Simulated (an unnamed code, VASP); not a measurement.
# C in two plane-wave programs

Aim: how closely do two programs agree when they are given the same cell, functional and k mesh? Of the first pair: The structure shown is frame 28 of the unnamed code's trajectory.

Calculated with the unnamed code; plane waves, with VASP 6.6.1 beside it; PBE with D4.

### 1. The starting structure

The cell holds 112 atoms: 112 C. Cell: a = 14.263 Å, b = 14.263 Å, c = 8.371 Å, α = 90.0°, β = 90.0°, γ = 120.0°. It derives from C (graphene). As first built, before any earlier steps moved the atoms or strained the cell (in the runner's words): graphene sheet (a = 2.46 A) rolled into an (14,0) tube of diameter 10.96 A, 2 periods, hexagonal bundle with 3.3 A between walls; minimised with a classical potential (cell length normal to the plane free). The structure's axis is c.

### 2. The unnamed code: dynamics, PBE with D4

The unnamed code runs on its default PAW (the set named soft_2) files.

One frame of this run of dynamics is then solved in both programs, so the motion causes no difference.

Contents of input.yaml:

```yaml
crystal:
  lattice:
    - [14.26259, 0.0, 0.0]
    - [-7.1313, 12.35177, 0.0]
    - [0.0, 0.0, 8.37084]
  atoms:
    - { symbol: C, position: [0.38032, 0.0, 0.17549] }
    - { symbol: C, position: [0.42017, 0.09803, 0.09254] }
    - { symbol: C, position: [0.43906, 0.19131, 0.17547] }
    - { symbol: C, position: [0.43559, 0.27496, 0.09255] }
    - { symbol: C, position: [0.42017, 0.09803, 0.42548] }
    - { symbol: C, position: [0.43906, 0.19131, 0.34255] }
    - { symbol: C, position: [0.40992, 0.3446, 0.17548] }
    - { symbol: C, position: [0.36387, 0.39709, 0.09253] }
    - { symbol: C, position: [0.43559, 0.27496, 0.42547] }
    - { symbol: C, position: [0.40992, 0.3446, 0.34254] }
    - { symbol: C, position: [0.29994, 0.43015, 0.17547] }
    - { symbol: C, position: [0.22072, 0.44143, 0.09255] }
    - { symbol: C, position: [0.36387, 0.39709, 0.42549] }
    - { symbol: C, position: [0.29994, 0.43015, 0.34255] }
    - { symbol: C, position: [0.1302, 0.43015, 0.17547] }
    - { symbol: C, position: [0.03321, 0.39709, 0.09253] }
    - { symbol: C, position: [0.22072, 0.44143, 0.42547] }
    - { symbol: C, position: [0.1302, 0.43015, 0.34255] }
    - { symbol: C, position: [0.93468, 0.3446, 0.17548] }
    - { symbol: C, position: [0.83937, 0.27496, 0.09255] }
    - { symbol: C, position: [0.03321, 0.39709, 0.42549] }
    - { symbol: C, position: [0.93468, 0.3446, 0.34254] }
    - { symbol: C, position: [0.75225, 0.19131, 0.17547] }
    - { symbol: C, position: [0.67786, 0.09803, 0.09254] }
    - { symbol: C, position: [0.83937, 0.27496, 0.42547] }
    - { symbol: C, position: [0.75225, 0.19131, 0.34255] }
    - { symbol: C, position: [0.61968, 0.0, 0.17549] }
    - { symbol: C, position: [0.57983, 0.90197, 0.09254] }
    - { symbol: C, position: [0.67786, 0.09803, 0.42548] }
    - { symbol: C, position: [0.61968, 0.0, 0.34253] }
[... 76 atom lines left out ...]
    - { symbol: C, position: [0.24775, 0.80869, 0.67547] }
    - { symbol: C, position: [0.32214, 0.90197, 0.59254] }
    - { symbol: C, position: [0.16063, 0.72504, 0.92547] }
    - { symbol: C, position: [0.24775, 0.80869, 0.84255] }
    - { symbol: C, position: [0.32214, 0.90197, 0.92548] }
    - { symbol: C, position: [0.38032, 0.0, 0.84253] }
kpoints:
  mp_grid: { grid: [1, 1, 1] }
hamiltonian:
  xc: pbe
  dispersion: d4
scf:
  occupations: { method: fermi_dirac, width: 0.05 }
output:
  forces: true
md:
  timestep: 1.0
  n_steps: 84
  ensemble: nve
  temperature: 600
  initial_velocities: maxwell_boltzmann
  seed: 4401
```

On the command line:

```console
$ dft run input.yaml --threads 4 --pin off --max-ram 8192MiB --backend cpu --events-out ev --progress --plain --runs-dir out
```

Numbers of over 12 decimals in the logs are rounded to 6 here.

The program printed:

```text
Warning: md: disabling space-group detection — thermal motion breaks the input geometry's symmetry, so no spatial operation reduces the k-mesh or symmetrises the density; time reversal is kept, so that k and −k are solved as one point where they differ and the mesh holds both, and exact exchange and, on two spinor components, a DFT+U term hold to it where the run has them: on two components no moment then forms, and  [...]
Engine: dft, aarch64-unknown-linux-gnu
Pseudopotentials: kind: paw
Pseudopotential: C, paw, valence charge 4, recommended cutoff 420 eV (normal), C.paw
Functional definition: PBE
  parameter kappa = 0.804
  parameter beta = 0.066725
  exchange = pbe_x(kappa = kappa, mu = beta*pi^2/3)
  correlation = pbe_c(beta = beta)
Crystal: 112 atoms, lattice volume = 1474.676 Å³
Basis set: ecut = 420 eV, 28809 PW (Γ), exchange–correlation on 192×192×120 points (8 copies of the dense FFT grid, shifted against one another)
Bands: 336, of which v1, the nominal top of the filled ones, is band 224 counted from 1 (223 counted from 0)
Symmetry: 1 space group operations
k-points: 1
Non-local potential: C, projectors of the file, l = 0: 2, l = 1: 2, l = 2: 1
PAW form: soft (Blöchl's): semilocal exchange-correlation on the pseudo side does not see the compensation charge
PAW one-centre angular grid: C, 110 points (default); XC on 64 Gauss nodes
Initial density: superposition of atomic densities (neutral atoms: chi_scale 0, normalization atom), corrected by the library's trained network
Initial wavefunctions: pseudopotential atomic-orbital guess
Functional: x = pbe(κ = 0.804, μ = 0.219515), c = pbe(β = 0.066725)
SCF iter   1: F=—  HF=-28104.115298 eV  |F-HF|=—  |Δ(HF+E_count)|=         —  Δρ=4.63e-3  dr2=6.17e-1  ethr=1.77e-3  ⟨swp⟩=10.0  Hψ=1939  notcnv=0  defer=49
preconditioner: auto → Resta (q_TF=auto, 2.237 Å⁻¹)  ε∞=2.8  [insulator: Δε(μ)=0.557 eV  Ē_g=15.143 eV  σ=0.050 eV  W_gap=0.99  n_scr=268 (ndim 8)  ℏωp=20.5 eV  f_vac=0.342  D(μ)=0.44/eV (n_scr^D=0)  ε∞_Penn≈2.8  vacuum switching on, ρ_ref=1.7e-2 e/Å³]
SCF iter   2: F=—  HF=-28104.053136 eV  |F-HF|=—  |Δ(HF+E_count)|=   6.22e-2  Δρ=2.17e-3  dr2=7.84e-2  ethr=1.38e-4  ⟨swp⟩=2.0  Hψ=536  notcnv=0  defer=93
SCF iter   3: F=—  HF=-28104.058626 eV  |F-HF|=—  |Δ(HF+E_count)|=   5.49e-3  Δρ=8.81e-4  dr2=2.45e-2  ethr=1.75e-5  ⟨swp⟩=2.0  Hψ=432  notcnv=0  defer=93
SCF iter   4: F=—  HF=-28104.064139 eV  |F-HF|=—  |Δ(HF+E_count)|=   5.51e-3  Δρ=5.12e-4  dr2=2.51e-2  ethr=5.47e-6  ⟨swp⟩=2.0  Hψ=387  notcnv=0  defer=93
SCF iter   5: F=—  HF=-28104.063093 eV  |F-HF|=—  |Δ(HF+E_count)|=   1.05e-3  Δρ=2.19e-4  dr2=1.04e-3  ethr=5.47e-6  ⟨swp⟩=2.0  Hψ=304  notcnv=0  defer=93
SCF iter   6: F=—  HF=-28104.063708 eV  |F-HF|=—  |Δ(HF+E_count)|=   6.15e-4  Δρ=8.39e-5  dr2=1.06e-4  ethr=2.32e-7  ⟨swp⟩=2.0  Hψ=377  notcnv=0  defer=93
SCF iter   7: F=—  HF=-28104.063967 eV  |F-HF|=—  |Δ(HF+E_count)|=   2.58e-4  Δρ=3.05e-5  dr2=3.68e-5  ethr=2.37e-8  ⟨swp⟩=2.0  Hψ=417  notcnv=0  defer=93
SCF iter   8: F=—  HF=-28104.066120 eV  |F-HF|=—  |Δ(HF+E_count)|=   2.15e-3  Δρ=9.99e-6  dr2=5.92e-6  ethr=8.20e-9  ⟨swp⟩=2.0  Hψ=435  notcnv=0  defer=93
SCF iter   9: F=—  HF=-28104.066121 eV  |F-HF|=—  |Δ(HF+E_count)|=   1.50e-6  Δρ=5.67e-6  dr2=8.09e-7  ethr=1.32e-9  ⟨swp⟩=2.0  Hψ=308  notcnv=0  defer=93
SCF iter  10: F=—  HF=-28104.066122 eV  |F-HF|=—  |Δ(HF+E_count)|=   8.98e-7  Δρ=2.93e-6  dr2=3.80e-7  ethr=1.81e-10  ⟨swp⟩=2.0  Hψ=382  notcnv=0  defer=93
[...]
SCF 1 converged in 11 iterations: F = -28104.066122 eV  dr2 = 7.67e-8
  greatest PAW one-centre occupation: 0.683 electrons in one spin orbital (limit 2), on the C atom at site 46 (counted from 0), in its partial waves of l = 0
md step     0: t =     0.00 fs  T =   600.0 K  F+E_penalty+E_count = -28104.06612236 eV  E_kin = 8.608716 eV  conserved = -28095.45740643 eV  (11 SCF iters)
Initial density: handed on by an earlier stage of this run
Initial wavefunctions: those handed on with the density
[...]
SCF iter   1: F=—  HF=-28103.733131 eV  |F-HF|=—  |Δ(HF+E_count)|=         —  Δρ=3.92e-3  dr2=1.81e-1  ethr=3.88e-5  ⟨swp⟩=8.0  Hψ=1716  notcnv=0  defer=2
[...]
SCF iter   2: F=—  HF=-28100.505233 eV  |F-HF|=—  |Δ(HF+E_count)|=   2.62e-2  Δρ=1.22e-3  dr2=1.26e-2  ethr=1.95e-5  ⟨swp⟩=2.0  Hψ=504  notcnv=0  defer=5
SCF iter   3: F=—  HF=-28100.502495 eV  |F-HF|=—  |Δ(HF+E_count)|=   2.74e-3  Δρ=3.78e-4  dr2=7.23e-3  ethr=2.82e-6  ⟨swp⟩=2.0  Hψ=424  notcnv=0  defer=5
SCF iter   4: F=—  HF=-28100.502246 eV  |F-HF|=—  |Δ(HF+E_count)|=   2.49e-4  Δρ=2.30e-4  dr2=5.39e-3  ethr=1.61e-6  ⟨swp⟩=2.0  Hψ=379  notcnv=0  defer=5
SCF iter   5: F=—  HF=-28100.501745 eV  |F-HF|=—  |Δ(HF+E_count)|=   5.00e-4  Δρ=1.01e-4  dr2=7.35e-4  ethr=1.20e-6  ⟨swp⟩=1.0  Hψ=243  notcnv=0  defer=5
SCF iter   6: F=—  HF=-28100.501668 eV  |F-HF|=—  |Δ(HF+E_count)|=   7.77e-5  Δρ=4.01e-5  dr2=1.32e-4  ethr=1.64e-7  ⟨swp⟩=2.0  Hψ=263  notcnv=0  defer=5
SCF iter   7: F=—  HF=-28100.501646 eV  |F-HF|=—  |Δ(HF+E_count)|=   2.16e-5  Δρ=1.28e-5  dr2=4.80e-6  ethr=2.94e-8  ⟨swp⟩=2.0  Hψ=369  notcnv=0  defer=5
SCF iter   8: F=—  HF=-28100.503617 eV  |F-HF|=—  |Δ(HF+E_count)|=   1.97e-3  Δρ=6.43e-6  dr2=7.37e-7  ethr=1.07e-9  ⟨swp⟩=3.0  Hψ=527  notcnv=0  defer=6
SCF iter   9: F=—  HF=-28100.503617 eV  |F-HF|=—  |Δ(HF+E_count)|=   1.18e-7  Δρ=3.21e-6  dr2=3.36e-7  ethr=1.65e-10  ⟨swp⟩=2.0  Hψ=380  notcnv=0  defer=6
SCF iter  10: F=-28100.503617 eV  HF=-28100.503617 eV  |F-HF|=5.42e-9  |Δ(HF+E_count)|=   2.33e-8  Δρ=1.23e-6  dr2=3.07e-8  ethr=2.23e-11  ⟨swp⟩=3.0  Hψ=952  notcnv=0
SCF 85 converged in 10 iterations: F = -28100.503617 eV  dr2 = 3.07e-8
  greatest PAW one-centre occupation: 0.683 electrons in one spin orbital (limit 2), on the C atom at site 84 (counted from 0), in its partial waves of l = 0
md step    84: t =    84.00 fs  T =   354.2 K  F+E_penalty+E_count = -28100.50361736 eV  E_kin = 5.082509 eV  conserved = -28095.42110885 eV  (10 SCF iters)
SCF converged after 10 iterations
Free energy (F): -28100.503617 eV
Harris-Foulkes:  -28100.503617 eV  (|F-HF|=5.42e-9)
Internal energy: -28100.489005 eV  (E = F + TS)
E sigma→0 (E₀):  -28100.496311 eV
Entropy (-TS):   -0.014613 eV (-0.130 meV/atom)
Fermi energy:    3.484496 eV
--- Per-component energies (eV) ---
  E_band       = -2582.094131
  E_kinetic    = 10190.029378
  E_local      = -51057.533494  (includes V_loc(G=0)·N_el)
  E_nonlocal   = 3059.223212
  E_hartree    = 21319.986013
  E_xc         = -5373.242353
  E_vxc        = -6652.291146  (∫ρ·V_xc dr)
  E_paw        = -11126.176741  (= ΣΔE_a)
  E_vpaw       = -761.487920  (= ΣTr[D̂ρ^β])
  E_aug_tail   = 0.000862  (compensation charges beyond the density's cutoff)
  E_ewald      = 4902.937724
  E_disp       = -15.713605  (pairwise vdW)
  E_smearing   = -0.014613  (= −TS)
  E_closure    = -0.000000  (closes the sum)
  Σ components = -28100.503617   (vs F -28100.503617, Δ=0.00e0)
--- Forces (eV/Å), atoms counted from 1 ---
  atom   1  C     -0.11348456     2.27331219    -0.53998251
  atom   2  C     -1.52793443    -0.56378574     0.11652690
  atom   3  C      0.76517290    -1.15022725     1.31938698
  atom   4  C      0.56708942     0.67270184    -0.87983200
  atom   5  C     -0.07057573    -0.37593590    -1.47500678
  atom   6  C     -0.46674527    -0.31830840    -0.35296580
  atom   7  C     -0.66368770    -0.41151578    -0.27262342
  atom   8  C     -0.84457972     0.02286851     0.81519111
  atom   9  C     -0.23658710     0.25408970     0.95707894
  atom  10  C     -1.04563014     0.59857411     0.88923924
  atom  11  C      0.83122345    -0.23175963    -1.56470148
  atom  12  C      1.60610146    -1.00262358     0.21537271
  atom  13  C      0.63966977    -0.65932386     1.23768759
  atom  14  C     -1.51161958     0.68096933     1.11028420
  atom  15  C     -0.21946013     0.20637915     0.86315233
  atom  16  C     -0.19120521     0.13575742    -1.09310878
  atom  17  C     -0.05015272    -0.95027889    -0.83782677
  atom  18  C     -0.79030444    -0.63700053    -0.29169887
  atom  19  C     -1.00521909    -1.11018387     1.64325345
  atom  20  C     -0.49003818    -0.05382741    -1.85436521
  atom  21  C      0.54330518     0.31303512    -0.19247533
  atom  22  C     -0.03335910    -0.22438344     0.81482841
  atom  23  C      1.10015121     0.28967673    -1.21012497
  atom  24  C      0.53759117     0.76691696     2.07707992
[...]
atom 105  C      1.25102852     0.97064437     1.32899648
  atom 106  C     -0.91682668     0.13097708     0.79117327
  atom 107  C     -0.07729057    -0.13500610     0.19796761
  atom 108  C      0.74180844     0.59632667     1.38536906
  atom 109  C     -0.94701614     0.11090082    -0.93090989
  atom 110  C     -0.10900520    -0.66659379    -0.51834600
  atom 111  C     -0.90665493     0.72529730    -0.73262081
  atom 112  C     -0.15652594    -0.10416755     0.31272696
  max |Σ_I F_I| component: 3.55e-5 eV/Å
--- MD trajectory: 84 steps, t = 0.0 → 84.0 fs ---
  final state: T = 354.2 K   F+E_penalty+E_count = -28100.50361736 eV   E_kin = 5.082509 eV
  conserved energy: peak-to-peak 7.794e-2 eV (6.959e-4 eV/atom) over 84.0 fs
```

Elapsed: 11 min, on 4 threads of Arm Neoverse V2, shared host; peak memory 1.8 GiB.

The column dr2 measures how far the density is from self-consistency, as an energy; F and HF (Harris–Foulkes) agree once it is small.

### 3. VASP: single point, PBE with D4, pair 1

The same cell, functional, mesh and smearing now go to VASP, with its own data sets.

Lines of VASP's logs that name or quote its potential files are left out.

Contents of INCAR:

```
SYSTEM = C
PREC = Accurate
ENCUT = 520
EDIFF = 1E-06
NELM = 120
ISMEAR = -1
SIGMA = 0.05
LREAL = Auto
ALGO = Normal
GGA = PE
IVDW = 13
NBANDS = 304
LORBIT = 11
LWAVE = .FALSE.
LCHARG = .FALSE.
ISIF = 2
LASPH = .TRUE.
GGA_COMPAT = .FALSE.
EFERMI = MIDGAP
NCORE = 4
```

Contents of POSCAR:

```
C
1.0
   14.2625900000      0.0000000000      0.0000000000
   -7.1313000000     12.3517700000      0.0000000000
    0.0000000000      0.0000000000      8.3708400000
C
112
Direct
    0.3805141348      0.9988665592      0.1743791543
    0.4247151331      0.1018801354      0.0932164514
    0.4405655934      0.1899241971      0.1783691959
    0.4456953382      0.2806318447      0.0926669247
    0.4185055553      0.0918168003      0.4225621324
    0.4382825392      0.1861433624      0.3479220723
    0.4211003925      0.3536497198      0.1733159396
    0.3666104583      0.4035049228      0.0901821084
    0.4346839001      0.2723091508      0.4246885617
    0.4113826713      0.3485735243      0.3391415915
    0.3066650678      0.4407384529      0.1674264470
    0.2281938284      0.4569061762      0.0853797229
    0.3643956538      0.3976029346      0.4203998643
    0.3056929651      0.4386820674      0.3348051092
    0.1330529645      0.4420904858      0.1628629863
    0.0346009007      0.4069943012      0.0840178524
    0.2304097562      0.4534572778      0.4165173388
    0.1377599559      0.4390382917      0.3283541437
    0.9306003273      0.3536901999      0.1661840389
    0.8394495881      0.2772881943      0.0880556790
    0.0389815856      0.4002746165      0.4167084785
    0.9344837518      0.3484439882      0.3324875401
    0.7535788651      0.1941422161      0.1710819942
    0.6769129558      0.1000423421      0.0966330739
    0.8436160044      0.2723415349      0.4143072858
    0.7520246017      0.1893089007      0.3377319361
    0.6158202899      0.0014572810      0.1710342092
    0.5725492371      0.8977093971      0.0928341720
    0.6751652092      0.0984960050      0.4245452069
    0.6160435474      0.0006557765      0.3466438255
[... 76 atom lines left out ...]
    0.2474801192      0.8065159892      0.6788327097
    0.3223003777      0.9004863271      0.5963200826
    0.1667391899      0.7158488217      0.9305398263
    0.2526454072      0.8045486598      0.8524473052
    0.3167263970      0.9020569522      0.9296080202
    0.3755380544      0.9998380799      0.8440849425
```

Contents of KPOINTS:

```
Automatic mesh
0
Gamma
1 1 1
0 0 0
```

Potentials, in the order of the species: C (PBE family, release 64).

On the command line:

```console
$ mpirun -np 16 vasp_gam
```

The program printed:

```text
[banner, memory and clock lines left out]
running   16 mpi-ranks, on    1 nodes
[...]
LDA part: xc-table for (Slater+PW92), standard interpolation
 POSCAR, INCAR and KPOINTS ok, starting setup
[...]
entering main loop
       N       E                     dE             d eps       ncg     rms          rms(c)
DAV:   1     0.430821904966E+04    0.43082E+04   -0.24028E+05   624   0.140E+03
DAV:   2    -0.536862648439E+03   -0.48451E+04   -0.45946E+04   904   0.338E+02
DAV:   3    -0.107156948518E+04   -0.53471E+03   -0.52505E+03   736   0.118E+02
DAV:   4    -0.108906676165E+04   -0.17497E+02   -0.17419E+02   776   0.236E+01
[...]
DAV:  19    -0.101197493052E+04   -0.85172E-05   -0.32162E-07   456   0.882E-04    0.350E-04
DAV:  20    -0.101197493214E+04   -0.16193E-05   -0.70955E-08   432   0.433E-04    0.138E-04
DAV:  21    -0.101197493256E+04   -0.42227E-06   -0.26804E-08   424   0.243E-04
   1 F= -.10273349E+04 E0= -.10273225E+04  d E =-.248631E-01
```

Parts of OUTCAR (step 3):

```text
  FREE ENERGIE OF THE ION-ELECTRON SYSTEM (eV)
  ---------------------------------------------------
  free  energy   TOTEN  =     -1027.3349033020 eV

  energy  without entropy=    -1027.3100402438  energy(sigma->0) =    -1027.32247177
```

The run ends at a pressure of 6.79 GPa, with forces up to 4.9 eV/Å.

### 4. Side by side

Known differences besides the potentials themselves: the cutoff is 420 eV in the unnamed code and 520 eV in VASP (PREC = Accurate, projectors in real space). Total energies have different zeros and are not compared.

Forces on 10 of the 112 atoms, those with the largest forces and the largest differences (eV/Å; atoms numbered as in POSCAR):

```
atom         unnamed x, y, z            VASP x, y, z
  C2   -0.138, -3.275, 2.570   -0.128, -3.272, 2.569
 C37   1.346, -0.681, -2.710   1.339, -0.687, -2.730
 C39     0.916, 0.785, 2.419     0.919, 0.770, 2.437
 C58   1.483, -3.287, -1.956   1.491, -3.281, -1.963
 C59    -1.671, 3.170, 2.279    -1.664, 3.182, 2.285
 C61    0.807, 2.391, -4.217    0.808, 2.379, -4.215
 C65  -1.628, -0.291, -0.314  -1.626, -0.265, -0.317
 C88   -1.865, -0.012, 3.060   -1.860, -0.024, 3.068
C101    -3.708, 0.347, 0.941    -3.697, 0.339, 0.934
C102    3.958, 0.490, -1.522    3.951, 0.484, -1.515
```

The forces differ by 8.0 meV/Å r.m.s., which is 0.6 % of the r.m.s. force of 1.325 eV/Å (both taken over all components). Where the cell holds vacuum, a pressure given here is an average over it and none of the material.

### 5. The unnamed code: dynamics, PBE with D4

One frame of this run of dynamics is then solved in both programs, so the motion causes no difference.

The structure compared here is frame 56 of the unnamed code's trajectory.

This is the run of step 2 again, met here at its other cell.

### 6. VASP: single point, PBE with D4, pair 2

The same cell, functional, mesh and smearing now go to VASP, with its own data sets.

INCAR is that of step 3.

Contents of POSCAR:

```
C
1.0
   14.2625900000      0.0000000000      0.0000000000
   -7.1313000000     12.3517700000      0.0000000000
    0.0000000000      0.0000000000      8.3708400000
C
112
Direct
    0.3844013077      0.9986479671      0.1805673027
    0.4247519756      0.1037907927      0.0910063984
    0.4546581600      0.2023758538      0.1677370491
    0.4490568428      0.2845503114      0.0885932595
    0.4300324146      0.1047461214      0.4289772592
    0.4508675878      0.1983845230      0.3395238710
    0.4148575770      0.3521438628      0.1673667159
    0.3820914698      0.4179481969      0.0869207869
    0.4393835419      0.2836435588      0.4195397356
    0.4137442466      0.3532125355      0.3351396037
    0.3165475918      0.4539268461      0.1646907598
    0.2336704054      0.4646621496      0.0834324871
    0.3708295858      0.4127424652      0.4137338666
    0.3107089956      0.4531172455      0.3357847002
    0.1420372209      0.4545340465      0.1607007182
    0.0408651519      0.4154141471      0.0831577237
    0.2316463097      0.4625490922      0.4141400385
    0.1373569085      0.4524371811      0.3325831099
    0.9389967057      0.3522814949      0.1627196315
    0.8398326417      0.2892864747      0.0851766370
    0.0372232802      0.4066299810      0.4132799098
    0.9341694965      0.3467357310      0.3349962489
    0.7490409401      0.1971539302      0.1675220169
    0.6690675256      0.0993137016      0.0854633466
    0.8366599999      0.2768833940      0.4189902089
    0.7469770385      0.1931383114      0.3337777332
    0.6049782569      0.9976521584      0.1741402297
    0.5646264843      0.8949891392      0.0923443764
    0.6672520476      0.0976459244      0.4199936924
    0.5975059174      0.9958467491      0.3441470629
[... 76 atom lines left out ...]
    0.2566858767      0.7930118517      0.6780323122
    0.3273883579      0.8943819388      0.5975147058
    0.1615746568      0.7081980963      0.9306951274
    0.2505818261      0.7962988300      0.8482780701
    0.3246105242      0.8929489458      0.9354497279
    0.3815727076      0.9963001254      0.8484333711
```

KPOINTS is that of step 3.

On the command line:

```console
$ mpirun -np 16 vasp_gam
```

The program printed:

```text
[... set-up lines as in an earlier step ...]
 entering main loop
       N       E                     dE             d eps       ncg     rms          rms(c)
DAV:   1     0.423436973650E+04    0.42344E+04   -0.23994E+05   624   0.140E+03
DAV:   2    -0.540511291436E+03   -0.47749E+04   -0.45295E+04   896   0.336E+02
DAV:   3    -0.106456830089E+04   -0.52406E+03   -0.51423E+03   736   0.116E+02
DAV:   4    -0.108212652237E+04   -0.17558E+02   -0.17479E+02   768   0.234E+01
[...]
DAV:  19    -0.101195135869E+04   -0.16220E-04   -0.50988E-07   440   0.100E-03    0.365E-04
DAV:  20    -0.101195136091E+04   -0.22190E-05   -0.79664E-08   464   0.449E-04    0.207E-04
DAV:  21    -0.101195136173E+04   -0.82685E-06   -0.43151E-08   416   0.297E-04
   1 F= -.10275933E+04 E0= -.10275866E+04  d E =-.133803E-01
```

From OUTCAR (step 6):

```text
  FREE ENERGIE OF THE ION-ELECTRON SYSTEM (eV)
  ---------------------------------------------------
  free  energy   TOTEN  =     -1027.5933247156 eV

  energy  without entropy=    -1027.5799443956  energy(sigma->0) =    -1027.58663456
```

The run ends at a pressure of 1.60 GPa, with forces up to 4.3 eV/Å.

[end of part 1 of 2]

[Lines on the potential files, build, host, timing and source positions are cut from VASP's logs without a mark.]

[Logs are printed without paths, hosts, clocks, repeated set-up lines and the standing remarks that a program may print on its own settings, such as how far it seeks lower states.]

[Hosts, paths, dates, database ids (printed as entryN), source tags and the programs' standing remarks are cut or masked in the printed files.]

[VASP runs that did not converge can be left out without a line of their own.]
